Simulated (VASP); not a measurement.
Slab: Ni5C2, a slab with vacuum.

```xyz
7
Lattice="2.4920 0.0000 0.0000 -1.2460 2.1581 0.0000 0.0000 0.0000 23.8360" Properties=species:S:1:pos:R:3 pbc="T T T"
Ni    0.0000    0.0000    6.5000
Ni    0.0000    1.4388    8.5340
Ni    1.2460    0.7194   10.5680
Ni    0.0000    0.0000   12.6020
Ni    0.0000    1.4388   14.6360
C     0.0000    1.4388   17.3360
C     1.2460    0.7194   17.3360
```

The cell was built by a generator and needn't be a form met in nature.

Base run:

* Program: VASP 6.6.1
* Functional: vdW-DF2
* Potentials or basis: VASP PAW PBE potentials, release 64 (Ni, C)
* Cutoff: 520 eV
* k mesh: 12 × 12 × 1
* Occupations: fermi-dirac, width 0.05 eV
* Spin: collinear spin, ferromagnetic start
* Starting moments: [1.0, 1.0, 1.0, 1.0, 1.0, 0.0, 0.0] μB

Its results: band gap on the k mesh none (metal or under the smearing width); net moment 3.16 μB per cell; site moments Ni +0.64, +0.65, +0.63, +0.62; C -0.01, +0.01 μB; largest force 0.338 eV/Å.

The run is repeated on the same cell with these changes: functional from vdW-DF2 to rev-vdW-DF2. What comes out?

Band gap on the k mesh none (metal or under the smearing width); net moment 3.33 μB per cell; site moments Ni +0.68, +0.69, +0.67, +0.65; C -0.01, +0.01 μB; largest force 0.296 eV/Å.

Caveats: the PAW data sets were made with another functional, which shifts forces and pressure a little.

Wall time of the runs with 7 atoms in the input: rev-vdW-DF2 single point, 10 min; vdW-DF2 single point, 11 min. They ran on one MPI rank of AMD EPYC 9R14 (Zen 4). Launch command: `mpirun -np 1 vasp_std > vasp.out`. Each time covers all that its run computed. The hosts were shared, so the times are rough.
